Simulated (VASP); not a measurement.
# Ir₁₂O: convergence, nudged elastic band

Ir₁₂O, slab, 13 atoms in the cell. PBE, nudged elastic band; PAW potentials Ir, O (PBE set). VASP 6.6.1.

Wanted: barrier within 0.02 eV.

Path: O hops from a fcc site to the next hcp site of Ir(111); Moving images: 3.

The series start from Cutoff ENCUT (eV): 400; k mesh: 4 × 4 × 1; SCF threshold EDIFF (eV): 1e-5; PREC: Normal; LREAL: no. Each series keeps the choices made before it, and each single choice may use up half of a tolerance. Times cover all steps of a run.

## Cutoff ENCUT (eV)

| Cutoff ENCUT (eV) | Barrier (eV) | Time (s) |
|---|---|---|
| 350 | 0.481 | 851 |
| 400 | 0.481 | 789 |
| 450 | 0.480 | 1098 |
| 500 | 0.479 | 1416 |
| 550 | 0.479 | 1856 |
| 600 (reference) | 0.480 | 2166 |

Chosen: 350, the loosest value from which every tighter one stays within half of the tolerance.

## k mesh

| k mesh | Barrier (eV) | Time (s) |
|---|---|---|
| 2 × 2 × 1 | 0.319 | 382 |
| 3 × 3 × 1 | 0.506 | 573 |
| 4 × 4 × 1 | 0.481 | 851 |
| 5 × 5 × 1 (reference) | 0.458 | 986 |

Chosen: 5 × 5 × 1; the next looser run is off by more than half of the tolerance, so convergence isn't shown beyond this value.

## All choices together

| Input | Barrier (eV) | Time (s) |
|---|---|---|
| chosen settings | 0.458 | 986 |
| reference settings throughout | 0.454 | 2639 |

The chosen settings stay within the tolerance of the reference run, but the reference itself isn't shown to be converged in: k mesh, SCF threshold EDIFF (eV).

## The input

INCAR.step1:
```
ALGO     = Normal         # electronic algorithm
EDIFF    = 1E-5           # SCF threshold, eV
EDIFFG   = -0.02          # ionic threshold
ENCUT    = 350            # plane-wave cutoff, eV
IBRION   = 2              # ionic algorithm
ISIF     = 2              # what is computed and relaxed
ISMEAR   = 1              # smearing method
KPAR     = 3            
LASPH    = T              # aspherical terms in the spheres
LCHARG   = F              # write CHGCAR
LREAL    = F              # projectors in reciprocal space
LWAVE    = F              # write WAVECAR
NELM     = 100            # most SCF steps
NSW      = 100            # ionic steps
POTIM    = 0.5            # step
PREC     = Normal         # precision mode
SIGMA    = 0.1            # smearing width, eV
```

INCAR.step3, as INCAR.step1 but for:
```
- EDIFFG = -0.02
- IBRION = 2
- ISIF = 2
- KPAR = 3
- POTIM = 0.5
+ EDIFFG = -0.05
+ IBRION = 1
+ IMAGES = 3
+ KPAR = 2
+ POTIM = 0.3
+ SPRING = -5
```

KPOINTS:
```
Automatic mesh
0
Gamma
  5 5 1
  0 0 0
```

00/POSCAR:
```
Ir12O
1.0
    5.4181350002      0.0000000000      0.0000000000
    2.7090675001      4.6922425513      0.0000000000
    0.0000000000      0.0000000000     19.5938887026
Ir O
12 1
Selective dynamics
Direct
    0.1666666667      0.1666666667      0.3062179280  F F F
    0.6666666667      0.1666666667      0.3062179280  F F F
    0.1666666667      0.6666666667      0.3062179280  F F F
    0.6666666667      0.6666666667      0.3062179280  F F F
    0.8331015955      0.3334492022      0.4172222454  T T T
    0.3334492022      0.3334492022      0.4172222454  T T T
    0.8333333333      0.8333333333      0.4204470909  T T T
    0.3334492022      0.8331015955      0.4172222454  T T T
    0.9988491181      0.9988491181      0.5322312753  T T T
    0.5023017638      0.9988491181      0.5322312753  T T T
    0.9988491181      0.5023017638      0.5322312753  T T T
    0.5000000000      0.5000000000      0.5288037978  T T T
    0.1666666667      0.1666666667      0.6012600049  T T T
```

01/POSCAR:
```
Ir12O
1.0
    5.4181350002      0.0000000000      0.0000000000
    2.7090675001      4.6922425513      0.0000000000
    0.0000000000      0.0000000000     19.5938887026
Ir O
12 1
Selective dynamics
Direct
    0.1666666667      0.1666666667      0.3062179280  F F F
    0.6666666667      0.1666666667      0.3062179280  F F F
    0.1666666667      0.6666666667      0.3062179280  F F F
    0.6666666667      0.6666666667      0.3062179280  F F F
    0.8331085485      0.3334456319      0.4167018205  T T T
    0.3334231638      0.3335141613      0.4174533175  T T T
    0.8333694369      0.8333120806      0.4198344393  T T T
    0.3334231838      0.8330626786      0.4174533107  T T T
    0.9987279288      0.9961037441      0.5316664667  T T T
    0.5018091203      0.9990971465      0.5311305418  T T T
    0.9987279837      0.5051682086      0.5316664916  T T T
    0.4990684300      0.5004642105      0.5298268976  T T T
    0.0834121474      0.2082973679      0.6026197973  T T T
```

02/POSCAR:
```
Ir12O
1.0
    5.4181350002      0.0000000000      0.0000000000
    2.7090675001      4.6922425513      0.0000000000
    0.0000000000      0.0000000000     19.5938887026
Ir O
12 1
Selective dynamics
Direct
    0.1666666667      0.1666666667      0.3062179280  F F F
    0.6666666667      0.1666666667      0.3062179280  F F F
    0.1666666667      0.6666666667      0.3062179280  F F F
    0.6666666667      0.6666666667      0.3062179280  F F F
    0.8331653402      0.3334174015      0.4162202803  T T T
    0.3333825033      0.3335626461      0.4176952221  T T T
    0.8334481854      0.8332716385      0.4192732219  T T T
    0.3333825325      0.8330548545      0.4176952137  T T T
    1.0003289372      0.9938211529      0.5314706482  T T T
    0.5011694492      0.9994173332      0.5301161160  T T T
    1.0003289571      0.5058497476      0.5314706911  T T T
    0.4981927674      0.5009015168      0.5308123257  T T T
   -0.0001856931      0.2500973951      0.6030807027  T T T
```

03/POSCAR:
```
Ir12O
1.0
    5.4181350002      0.0000000000      0.0000000000
    2.7090675001      4.6922425513      0.0000000000
    0.0000000000      0.0000000000     19.5938887026
Ir O
12 1
Selective dynamics
Direct
    0.1666666667      0.1666666667      0.3062179280  F F F
    0.6666666667      0.1666666667      0.3062179280  F F F
    0.1666666667      0.6666666667      0.3062179280  F F F
    0.6666666667      0.6666666667      0.3062179280  F F F
    0.8332539610      0.3333731419      0.4157686190  T T T
    0.3332779907      0.3336489237      0.4179608075  T T T
    0.8335992753      0.8331966615      0.4187620195  T T T
    0.3332780174      0.8330730879      0.4179608012  T T T
    1.0019524080      0.9939365703      0.5319628361  T T T
    0.5006032615      0.9996998711      0.5291009427  T T T
    1.0019523737      0.5041109221      0.5319628677  T T T
    0.4972449899      0.5013758715      0.5317937436  T T T
   -0.0836660910      0.2918370321      0.6020188201  T T T
```

04/POSCAR:
```
Ir12O
1.0
    5.4181350002      0.0000000000      0.0000000000
    2.7090675001      4.6922425513      0.0000000000
    0.0000000000      0.0000000000     19.5938887026
Ir O
12 1
Selective dynamics
Direct
    0.1666666667      0.1666666667      0.3062179280  F F F
    0.6666666667      0.1666666667      0.3062179280  F F F
    0.1666666667      0.6666666667      0.3062179280  F F F
    0.6666666667      0.6666666667      0.3062179280  F F F
    0.8333333333      0.3333333333      0.4153329199  T T T
    0.3331107803      0.3337784394      0.4182550181  T T T
    0.8337784394      0.8331107803      0.4182550181  T T T
    0.3331107803      0.8331107803      0.4182550181  T T T
    1.0018078769      0.9963842463      0.5328522970  T T T
    0.5000000000      1.0000000000      0.5280455650  T T T
    1.0018078769      0.5018078769      0.5328522970  T T T
    0.4963842463      0.5018078769      0.5328522970  T T T
   -0.1666666667      0.3333333333      0.6000094262  T T T
```

POSCAR.step1:
```
Ir12O
1.0
    5.4181350002      0.0000000000      0.0000000000
    2.7090675001      4.6922425513      0.0000000000
    0.0000000000      0.0000000000     19.5938887026
Ir O
12 1
Selective dynamics
Direct
    0.1666666667      0.1666666667      0.3062179280  F F F
    0.6666666667      0.1666666667      0.3062179280  F F F
    0.1666666667      0.6666666667      0.3062179280  F F F
    0.6666666667      0.6666666667      0.3062179280  F F F
   -0.1666666667      0.3333333333      0.4191074307  T T T
    0.3333333333      0.3333333333      0.4191074307  T T T
   -0.1666666667      0.8333333333      0.4191074307  T T T
    0.3333333333      0.8333333333      0.4191074307  T T T
    0.0000000000      0.0000000000      0.5319969334  T T T
    0.5000000000      0.0000000000      0.5319969334  T T T
    0.0000000000      0.5000000000      0.5319969334  T T T
    0.5000000000      0.5000000000      0.5319969334  T T T
    0.1666666667      0.1666666667      0.6011987053  T T T
```

POSCAR.step2:
```
Ir12O
1.0
    5.4181350002      0.0000000000      0.0000000000
    2.7090675001      4.6922425513      0.0000000000
    0.0000000000      0.0000000000     19.5938887026
Ir O
12 1
Selective dynamics
Direct
    0.1666666667      0.1666666667      0.3062179280  F F F
    0.6666666667      0.1666666667      0.3062179280  F F F
    0.1666666667      0.6666666667      0.3062179280  F F F
    0.6666666667      0.6666666667      0.3062179280  F F F
   -0.1666666667      0.3333333333      0.4191074307  T T T
    0.3333333333      0.3333333333      0.4191074307  T T T
   -0.1666666667      0.8333333333      0.4191074307  T T T
    0.3333333333      0.8333333333      0.4191074307  T T T
    0.0000000000      0.0000000000      0.5319969334  T T T
    0.5000000000      0.0000000000      0.5319969334  T T T
    0.0000000000      0.5000000000      0.5319969334  T T T
    0.5000000000      0.5000000000      0.5319969334  T T T
   -0.1666666667      0.3333333333      0.6011987053  T T T
```

Commands (each step's output is kept before the next begins):
```
cat potpaw_PBE.64/Ir/POTCAR potpaw_PBE.64/O/POTCAR > POTCAR
cp INCAR.step1 INCAR
cp POSCAR.step1 POSCAR
mpirun -np 6 vasp_std > vasp.out
cp POSCAR.step2 POSCAR
mpirun -np 6 vasp_std > vasp.out
# 00 and 04 hold the relaxed ends; the images between are interpolated (pair-distance (IDPP))
cp INCAR.step3 INCAR
mpirun -np 6 vasp_std > vasp.out
```

Limits: the slab is thin and the surface cell small, so the value carries both errors.

The chosen input took VASP 6.6.1 986 s on 6 cores (Intel Xeon 6975P-C (Granite Rapids)), a shared host.
